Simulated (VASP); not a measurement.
# Hf4AlGe: the relaxed cell at several levels, part 3 of 4

How much does the cell of Hf4AlGe depend on the functional? The cell is invented: it takes the structure of a Materials Project entry for Hf4AlSi (space group 97 there), with some of its atoms replaced by other elements, volume scaled by an estimate. It may not be a known or stable phase. LASPH is on for some levels and off for others; the table marks which.

VASP 6.6.1, plane waves and PAW; the level of theory is named at each step.

Still holding for the runs below: This run has no spin polarisation. Its electron count is odd, so without a moment it is a metal by construction. The k-mesh is coarse for a metal.

So far. Step 3 (Relaxation with PBE): It ends with a largest force of 0.002 eV/Å and a pressure of 0.03 GPa. The conventional cell has a = 6.724 and c = 5.270 Å. Step 4 (Relaxation with LDA): It ends at 18.69 Å³/atom, -6.1 % from the start, with 0.00 GPa left. The conventional cell has a = 6.571 and c = 5.193 Å.

**5. Relaxation with PBEsol**

This step: PBEsol; plane waves and PAW (Hf_pv, Ge_d, Al); invented cell (VASP 6.6.1).

PBEsol restores the gradient expansion of exchange and is tuned for the cells of solids.

INCAR

```
SYSTEM = Hf4AlGe
PREC = Accurate
ENCUT = 520
EDIFF = 1E-06
NELM = 100
ISMEAR = -1
SIGMA = 0.05
LREAL = .FALSE.
ALGO = Normal
GGA = PS
NBANDS = 35
LORBIT = 11
LWAVE = .FALSE.
LCHARG = .FALSE.
KPAR = 2
IBRION = 2
NSW = 60
ISIF = 3
EDIFFG = -0.01
```

POSCAR

```
Hf4AlGe
1.0
   -3.3687378371      3.3687378371      2.6291158632
    3.3687378371     -3.3687378371      2.6291158632
    3.3687378371      3.3687378371     -2.6291158632
Hf Ge Al
4 1 1
Direct
    0.4037135706      0.9037135706      0.8074271312
    0.0962864294      0.5962864294      0.1925728688
    0.5962864294      0.4037135706      0.5000000000
    0.9037135706      0.0962864294      0.5000000000
    0.0000000000      0.0000000000      0.0000000000
    0.5000000000      0.5000000000      0.0000000000
```

KPOINTS

```
Automatic mesh
0
Gamma
6 6 6
0 0 0
```

The projector-augmented-wave data sets are Hf_pv, Ge_d and Al (PBE family, release 64).

On the command line:

```
$ mpirun -np 2 vasp_std
```

Output:

```text
[banner, memory and clock lines left out]
running    2 mpi-ranks, on    1 nodes
[...]
[... a notice as in an earlier step ...]

 LDA part: xc-table for (Slater+PW92), standard interpolation
 POSCAR, INCAR and KPOINTS ok, starting setup
[...]
entering main loop
       N       E                     dE             d eps       ncg     rms          rms(c)
DAV:   1     0.412640175192E+03    0.41264E+03   -0.29148E+04  2461   0.245E+03
DAV:   2    -0.566710388061E+01   -0.41831E+03   -0.40793E+03  2218   0.652E+02
DAV:   3    -0.544556320302E+02   -0.48789E+02   -0.47295E+02  2610   0.123E+02
DAV:   4    -0.567341121160E+02   -0.22785E+01   -0.22543E+01  2592   0.284E+01
[...]
DAV:  11    -0.540412493142E+02   -0.16943E-04   -0.31020E-04  2527   0.871E-02    0.811E-02
DAV:  12    -0.540412402099E+02    0.91044E-05   -0.61516E-05  2951   0.600E-02    0.281E-02
DAV:  13    -0.540412395521E+02    0.65777E-06   -0.48705E-06  2141   0.112E-02
   1 F= -.54041240E+02 E0= -.54025041E+02  d E =-.540412E+02
[... from here on, the cycles between the ionic steps are left out ...]
   2 F= -.54011577E+02 E0= -.53994363E+02  d E =0.296626E-01
   3 F= -.54100682E+02 E0= -.54084299E+02  d E =-.594423E-01
   4 F= -.54100683E+02 E0= -.54084290E+02  d E =-.594433E-01
   5 F= -.54102053E+02 E0= -.54085475E+02  d E =-.136999E-02
   6 F= -.54102072E+02 E0= -.54085466E+02  d E =-.138925E-02
[...]
reached required accuracy - stopping structural energy minimisation
```

Elapsed: 3.6 min, on 2 MPI ranks of AMD EPYC 7R43, shared host; peak memory 0.59 GiB.

From OUTCAR (step 5):

```text
  Total        0.0323961      0.0323961      0.0286127      0.0000000     -0.0000000      0.0000000
  in kB        0.4509267      0.4509267      0.3982650      0.0000000     -0.0000000      0.0000000
  external PRESSURE =       0.4333728 kB  Pullay stress =       0.0000000 kB

 POSITION                                       TOTAL-FORCE (eV/Angst)
 -----------------------------------------------------------------------------------
      4.33763      1.01761      1.30535         0.000095      0.000095     -0.000000
      2.30241     -1.01761      1.30535        -0.000095     -0.000095      0.000000
      1.01761      2.30241      1.30535         0.000095     -0.000095     -0.000000
     -1.01761      4.33763      1.30535        -0.000095      0.000095      0.000000
      0.00000      0.00000      0.00000         0.000000     -0.000000     -0.000000
      0.00000      0.00000      2.61070        -0.000000     -0.000000      0.000000
 -----------------------------------------------------------------------------------
    total drift:                               -0.000003      0.000003     -0.000000

  FREE ENERGIE OF THE ION-ELECTRON SYSTEM (eV)
  ---------------------------------------------------
  free  energy   TOTEN  =       -54.1020720695 eV

  energy  without entropy=      -54.0688594274  energy(sigma->0) =      -54.08546575

[... 2 parts as in an earlier step ...]

[... 2 further parts left out ...]
[key lines of the parts left out:]
E-fermi :   5.4075
```

The PAW data sets were made with PBE, which is usual practice but a small mismatch for other functionals.

The steps of the relaxation:

```tsv
step	energy less that of the first step (eV)	largest force (eV/Å)	pressure (GPa)	volume (Å³)
1	0.0000	0.0685	-4.33	119.34
2	0.0297	0.0545	6.11	110.30
3	-0.0594	0.0568	0.02	115.19
4	-0.0594	0.0567	0.11	115.11
5	-0.0608	0.0070	0.05	115.11
6	-0.0608	0.0001	0.04	115.11
```

```tsv
conventional cell, symmetrised	before	after	change
a (Å)	6.737	6.640	-1.4 %
b (Å)	6.737	6.640	-1.4 %
c (Å)	5.258	5.221	-0.7 %
volume (Å³/atom)	19.89	19.18	-3.6 %
```

Final coordinates:

```
Hf Ge Al
1.0
    -3.32002    3.32002    2.61070
     3.32002   -3.32002    2.61070
     3.32002    3.32002   -2.61070
Hf Ge Al
4 1 1
Direct
  0.40325 0.90325 0.80651
  0.09675 0.59675 0.19349
  0.59675 0.40325 0.50000
  0.90325 0.09675 0.50000
  0.00000 0.00000 0.00000
  0.50000 0.50000 0.00000
```

It ends at 19.18 Å³/atom, -3.6 % from the start, with 0.04 GPa left. The conventional cell has a = 6.640 and c = 5.221 Å.

**6. Relaxation with r2SCAN**

This step: r2SCAN; plane waves and PAW (Hf_pv, Ge_d, Al); invented cell (VASP 6.6.1).

r2SCAN adds the kinetic-energy density, costs more than a GGA and is run with LASPH.

Changes to INCAR since step 5:

```diff
@@ -9,3 +9,4 @@
 ALGO = Normal
-GGA = PS
+METAGGA = R2SCAN
+LASPH = .TRUE.
 NBANDS = 35
```

POSCAR is that of step 5.

KPOINTS is that of step 5.

On the command line:

```
$ mpirun -np 2 vasp_std
```

Output:

```text
[banner, memory and clock lines left out]
running    2 mpi-ranks, on    1 nodes
[...]
[... a notice as in an earlier step ...]

 LDA part: xc-table for (None), standard interpolation
 POSCAR, INCAR and KPOINTS ok, starting setup
[...]
entering main loop
       N       E                     dE             d eps       ncg     rms          rms(c)
DAV:   1     0.269434737282E+03    0.26943E+03   -0.30186E+04  2461   0.255E+03
DAV:   2    -0.163853355751E+03   -0.43329E+03   -0.42253E+03  2197   0.677E+02
DAV:   3    -0.215354049805E+03   -0.51501E+02   -0.49932E+02  2630   0.129E+02
DAV:   4    -0.217813678772E+03   -0.24596E+01   -0.24379E+01  2616   0.301E+01
[...]
DAV:  13    -0.204467761850E+03   -0.15885E-05   -0.76493E-06  2282   0.169E-02    0.437E-02
DAV:  14    -0.204467760435E+03    0.14150E-05   -0.10726E-06  1395   0.729E-03    0.733E-03
DAV:  15    -0.204467760925E+03   -0.48954E-06   -0.20782E-07  1312   0.405E-03
   1 F= -.20446776E+03 E0= -.20445311E+03  d E =-.204468E+03
[... from here on, the cycles between the ionic steps are left out ...]
   2 F= -.20445851E+03 E0= -.20444408E+03  d E =0.925419E-02
   3 F= -.20448171E+03 E0= -.20446720E+03  d E =-.139521E-01
   4 F= -.20448221E+03 E0= -.20446771E+03  d E =-.496857E-03
   5 F= -.20448221E+03 E0= -.20446772E+03  d E =-.501747E-03
[...]
reached required accuracy - stopping structural energy minimisation
```

Run time: 13 min. Hardware: 2 MPI ranks; peak memory 0.61 GiB.

OUTCAR, selected parts (step 6):

```text
  Total       -0.0020367     -0.0020367     -0.0352525      0.0000000      0.0000000      0.0000000
  in kB       -0.0278027     -0.0278027     -0.4812354      0.0000000      0.0000000      0.0000000
  external PRESSURE =      -0.1789469 kB  Pullay stress =       0.0000000 kB

 POSITION                                       TOTAL-FORCE (eV/Angst)
 -----------------------------------------------------------------------------------
      4.37233      1.02569      1.30989        -0.005245     -0.005245     -0.000000
      2.32095     -1.02569      1.30989         0.005245      0.005245      0.000000
      1.02569      2.32095      1.30989        -0.005245      0.005245      0.000000
     -1.02569      4.37233      1.30989         0.005245     -0.005245      0.000000
      0.00000     -0.00000      0.00000        -0.000000      0.000000      0.000000
      0.00000      0.00000      2.61979        -0.000000     -0.000000      0.000000
 -----------------------------------------------------------------------------------
    total drift:                               -0.000014      0.000014      0.000000

  FREE ENERGIE OF THE ION-ELECTRON SYSTEM (eV)
  ---------------------------------------------------
  free  energy   TOTEN  =      -204.4822147542 eV

  energy  without entropy=     -204.4532163202  energy(sigma->0) =     -204.46771554

[... 2 parts as in an earlier step ...]

[... 2 further parts left out ...]
[key lines of the parts left out:]
E-fermi :   5.3242
```

Relaxation path:

```tsv
step	energy less that of the first step (eV)	largest force (eV/Å)	pressure (GPa)	volume (Å³)
1	0.0000	0.0791	-2.14	119.34
2	0.0093	0.0334	3.03	114.82
3	-0.0140	0.0585	0.05	117.35
4	-0.0144	0.0127	-0.02	117.36
5	-0.0145	0.0074	-0.02	117.37
```

```tsv
conventional cell, symmetrised	before	after	change
a (Å)	6.737	6.693	-0.7 %
b (Å)	6.737	6.693	-0.7 %
c (Å)	5.258	5.240	-0.4 %
volume (Å³/atom)	19.89	19.56	-1.7 %
```

The relaxed structure:

```
Hf Ge Al
1.0
    -3.34664    3.34664    2.61979
     3.34664   -3.34664    2.61979
     3.34664    3.34664   -2.61979
Hf Ge Al
4 1 1
Direct
  0.40324 0.90324 0.80648
  0.09676 0.59676 0.19352
  0.59676 0.40324 0.50000
  0.90324 0.09676 0.50000
  0.00000 0.00000 0.00000
  0.50000 0.50000 0.00000
```

It ends at 19.56 Å³/atom, -1.7 % from the start, with -0.02 GPa left. The conventional cell has a = 6.693 and c = 5.240 Å.

**7. Relaxation with PBE + D3(BJ)**

This step: PBE with D3(BJ); plane waves and PAW (Hf_pv, Ge_d, Al); invented cell (VASP 6.6.1).

A dispersion term adds the long-range attraction that semilocal functionals lack. D3 with Becke-Johnson damping keeps a finite attraction at short range.

Changes to INCAR since step 6:

```diff
@@ -9,4 +9,4 @@
 ALGO = Normal
-METAGGA = R2SCAN
-LASPH = .TRUE.
+GGA = PE
+IVDW = 12
 NBANDS = 35
```

POSCAR is that of step 6.

KPOINTS is that of step 6.

On the command line:

```
$ mpirun -np 2 vasp_std
```

Output:

```text
[... set-up lines as in an earlier step ...]
 entering main loop
       N       E                     dE             d eps       ncg     rms          rms(c)
[... 13 cycles as in an earlier step ...]
   1 F= -.53483032E+02 E0= -.53467006E+02  d E =-.534830E+02
[...]
2 F= -.53460693E+02 E0= -.53444064E+02  d E =0.223384E-01
[...]
3 F= -.53528892E+02 E0= -.53512845E+02  d E =-.458604E-01
[...]
4 F= -.53528889E+02 E0= -.53512836E+02  d E =-.458571E-01
[...]
5 F= -.53529817E+02 E0= -.53513626E+02  d E =-.928548E-03
[...]
6 F= -.53529823E+02 E0= -.53513618E+02  d E =-.934312E-03
[...]
reached required accuracy - stopping structural energy minimisation
```

Run time: 3.5 min. Hardware: 2 MPI ranks; peak memory 0.6 GiB; 6.9 min of CPU time.

OUTCAR, selected parts (step 7):

```text
 Edisp (eV)   -2.70396

 Edisp (eV)   -2.70397

  Total       0.04101     0.04101     0.03514     0.00000    -0.00000     0.00000
  in kB       0.56835     0.56835     0.48703     0.00000    -0.00000     0.00000
  external pressure =        0.54 kB  Pullay stress =        0.00 kB

 POSITION                                       TOTAL-FORCE (eV/Angst)
 -----------------------------------------------------------------------------------
      4.34648      1.01998      1.30594        -0.000373     -0.000373     -0.000000
      2.30653     -1.01998      1.30594         0.000373      0.000373      0.000000
      1.01998      2.30653      1.30594        -0.000373      0.000373      0.000000
     -1.01998      4.34648      1.30594         0.000373     -0.000373      0.000000
      0.00000      6.65301      0.00000        -0.000000      0.000000      0.000000
      3.32651      3.32651      0.00000        -0.000000      0.000000      0.000000
 -----------------------------------------------------------------------------------
    total drift:                               -0.000003      0.000003      0.000000

  FREE ENERGIE OF THE ION-ELECTRON SYSTEM (eV)
  ---------------------------------------------------
  free  energy   TOTEN  =       -53.5298231105 eV

  energy  without entropy=      -53.4974134805  energy(sigma->0) =      -53.51361830

[... 2 parts as in an earlier step ...]

[... 2 further parts left out ...]
[key lines of the parts left out:]
E-fermi :   5.5267
```

Dispersion corrections of this kind ignore metallic screening and tend to overbind metals.

It ends at 19.27 Å³/atom, -3.1 % from the start, with 0.05 GPa left. The conventional cell has a = 6.653 and c = 5.224 Å. Against plain PBE, the dispersion term moves a by -1.1 % and c by -0.9 %.

**8. Relaxation with r2SCAN + D4**

This step: r2SCAN with D4; plane waves and PAW (Hf_pv, Ge_d, Al); invented cell (VASP 6.6.1).

D4 lets the coefficients depend on atomic charges too.

Changes to INCAR since step 7:

```diff
@@ -9,4 +9,9 @@
 ALGO = Normal
-GGA = PE
-IVDW = 12
+METAGGA = R2SCAN
+IVDW = 13
+VDW_S6 = 1
+VDW_S8 = 0.6018749
+VDW_A1 = 0.51559235
+VDW_A2 = 5.77342911
+LASPH = .TRUE.
 NBANDS = 35
```

POSCAR is that of step 7.

KPOINTS is that of step 7.

On the command line:

```
$ mpirun -np 2 vasp_std
```

Output:

```text
[... set-up lines as in an earlier step ...]
 entering main loop
       N       E                     dE             d eps       ncg     rms          rms(c)
[... 15 cycles as in an earlier step ...]
   1 F= -.20495314E+03 E0= -.20493849E+03  d E =-.204953E+03
[...]
2 F= -.20493662E+03 E0= -.20492219E+03  d E =0.165278E-01
[...]
3 F= -.20497572E+03 E0= -.20496123E+03  d E =-.225729E-01
[...]
4 F= -.20497629E+03 E0= -.20496181E+03  d E =-.578828E-03
[...]
5 F= -.20497630E+03 E0= -.20496182E+03  d E =-.583366E-03
[...]
reached required accuracy - stopping structural energy minimisation
```

The job ended after 13 min (2 MPI ranks; peak memory 0.62 GiB; 26 min of CPU time).

From OUTCAR (step 8):

```text
  Edisp (eV):   -0.49509

  Total      -0.00897    -0.00897    -0.03927     0.00000     0.00000     0.00000
  in kB      -0.12301    -0.12301    -0.53862     0.00000     0.00000     0.00000
  external pressure =       -0.26 kB  Pullay stress =        0.00 kB

 POSITION                                       TOTAL-FORCE (eV/Angst)
 -----------------------------------------------------------------------------------
      4.36514      1.02396      1.30809        -0.005525     -0.005525      0.000000
      2.31723     -1.02396      1.30809         0.005525      0.005525     -0.000000
      1.02396      2.31723      1.30809        -0.005525      0.005525     -0.000000
     -1.02396      4.36514      1.30809         0.005525     -0.005525      0.000000
      0.00000      0.00000      0.00000        -0.000000      0.000000      0.000000
      0.00000      0.00000      2.61618        -0.000000      0.000000      0.000000
 -----------------------------------------------------------------------------------
    total drift:                               -0.000014      0.000014     -0.000000

  FREE ENERGIE OF THE ION-ELECTRON SYSTEM (eV)
  ---------------------------------------------------
  free  energy   TOTEN  =      -204.9762993147 eV

  energy  without entropy=     -204.9473307398  energy(sigma->0) =     -204.96181503

[... 2 parts as in an earlier step ...]

[... 2 further parts left out ...]
[key lines of the parts left out:]
E-fermi :   5.3567
```

It ends at 19.47 Å³/atom, -2.1 % from the start, with -0.03 GPa left. The conventional cell has a = 6.682 and c = 5.232 Å. Against plain r2SCAN, the dispersion term moves a by -0.2 % and c by -0.1 %.

**9. Relaxation with optB86b-vdW**

This step: optB86b-vdW; plane waves and PAW (Hf_pv, Ge_d, Al); invented cell (VASP 6.6.1).

optB86b-vdW pairs nonlocal correlation with a less repulsive exchange of B86b form. LUSE_VDW switches on a nonlocal correlation term for dispersion.

Changes to INCAR since step 8:

```diff
@@ -9,8 +9,7 @@
 ALGO = Normal
-METAGGA = R2SCAN
-IVDW = 13
-VDW_S6 = 1
-VDW_S8 = 0.6018749
-VDW_A1 = 0.51559235
-VDW_A2 = 5.77342911
+GGA = MK
+AGGAC = 0
+LUSE_VDW = .TRUE.
+PARAM1 = 0.1234
+PARAM2 = 1
 LASPH = .TRUE.
```

POSCAR is that of step 8.

KPOINTS is that of step 8.

On the command line:

```
$ mpirun -np 2 vasp_std
```

Output:

```text
[banner, memory and clock lines left out]
running    2 mpi-ranks, on    1 nodes
[...]
|                                                                             |
|               ----> ADVICE to this user running VASP <----                  |
|                                                                             |
|     You have switched on vdW-DFT.                                           |
|     This routine was written and supplied by Jiri Klimes. We recommend      |
|     that you carefully read and cite the following publications:            |
|       J. Klimes, D.R. Bowler, A. Michelides                                 |
|          J. Phys.: Cond Matt. 22 022201 (2010)                              |
|       J. Klimes, D.R. Bowler, A. Michelides                                 |
|          Phys. Rev. B. 83, 195131 (2011)                                    |
|     and references therein.                                                 |
|                                                                             |

 [... a notice as in an earlier step ...]

 LDA part: xc-table for (Slater+PW92), standard interpolation
 POSCAR, INCAR and KPOINTS ok, starting setup
[...]
entering main loop
       N       E                     dE             d eps       ncg     rms          rms(c)
DAV:   1     0.430701865312E+03    0.43070E+03   -0.29173E+04  2464   0.246E+03
DAV:   2     0.120020610243E+02   -0.41870E+03   -0.40829E+03  2207   0.655E+02
DAV:   3    -0.373421198064E+02   -0.49344E+02   -0.47752E+02  2613   0.124E+02
DAV:   4    -0.396633761574E+02   -0.23213E+01   -0.22970E+01  2600   0.287E+01
[...]
DAV:  11    -0.371646587113E+02   -0.22760E-04   -0.31378E-04  2509   0.892E-02    0.558E-02
DAV:  12    -0.371646510146E+02    0.76967E-05   -0.48053E-05  2943   0.555E-02    0.225E-02
DAV:  13    -0.371646505521E+02    0.46249E-06   -0.42492E-06  2189   0.120E-02
   1 F= -.37164651E+02 E0= -.37148574E+02  d E =-.371647E+02
[... from here on, the cycles between the ionic steps are left out ...]
   2 F= -.37156825E+02 E0= -.37140467E+02  d E =0.782559E-02
   3 F= -.37186181E+02 E0= -.37170095E+02  d E =-.215304E-01
   4 F= -.37187087E+02 E0= -.37170934E+02  d E =-.905695E-03
   5 F= -.37187098E+02 E0= -.37170936E+02  d E =-.917228E-03
[...]
reached required accuracy - stopping structural energy minimisation
```

Elapsed: 7.5 min, on 2 MPI ranks; peak memory 1.2 GiB; 15 min of CPU time.

From OUTCAR (step 9):

```text
  Total       -0.0024302     -0.0024302     -0.0232620      0.0000000      0.0000000      0.0000000
  in kB       -0.0333190     -0.0333190     -0.3189377      0.0000000      0.0000000      0.0000000
  external PRESSURE =      -0.1285252 kB  Pullay stress =       0.0000000 kB

 POSITION                                       TOTAL-FORCE (eV/Angst)
 -----------------------------------------------------------------------------------
      4.36145      1.02303      1.31063        -0.002915     -0.002915     -0.000000
      2.31538     -1.02303      1.31063         0.002915      0.002915      0.000000
      1.02303      2.31538      1.31063        -0.002915      0.002915      0.000000
     -1.02303      4.36145      1.31063         0.002915     -0.002915      0.000000
      0.00000     -0.00000      0.00000         0.000000      0.000000      0.000000
      0.00000      0.00000      2.62126         0.000000      0.000000      0.000000
 -----------------------------------------------------------------------------------
    total drift:                               -0.000003      0.000003     -0.000000

  FREE ENERGIE OF THE ION-ELECTRON SYSTEM (eV)
  ---------------------------------------------------
  free  energy   TOTEN  =       -37.1870981697 eV

  energy  without entropy=      -37.1547736655  energy(sigma->0) =      -37.17093592

[... 2 parts as in an earlier step ...]

[... 2 further parts left out ...]
[key lines of the parts left out:]
E-fermi :   5.3636
```

It ends at 19.48 Å³/atom, -2.1 % from the start, with -0.01 GPa left. The conventional cell has a = 6.677 and c = 5.243 Å.

(Part 3 of 4 ends here.)

[Lines on the potential files, build, host, timing and source positions are cut from VASP's logs without a mark.]

[Logs are printed without paths, hosts, clocks, repeated set-up lines and the standing remarks that a program may print on its own settings, such as how far it seeks lower states.]

[Hosts, paths, dates, database ids (printed as entryN), source tags and the programs' standing remarks are cut or masked in the printed files.]

[A measured line is paired with the nearest computed mode of its activity, which favours agreement.]

[In band tables of VASP the shares of atoms and orbitals are scaled to a sum of 1 inside the atoms' spheres.]
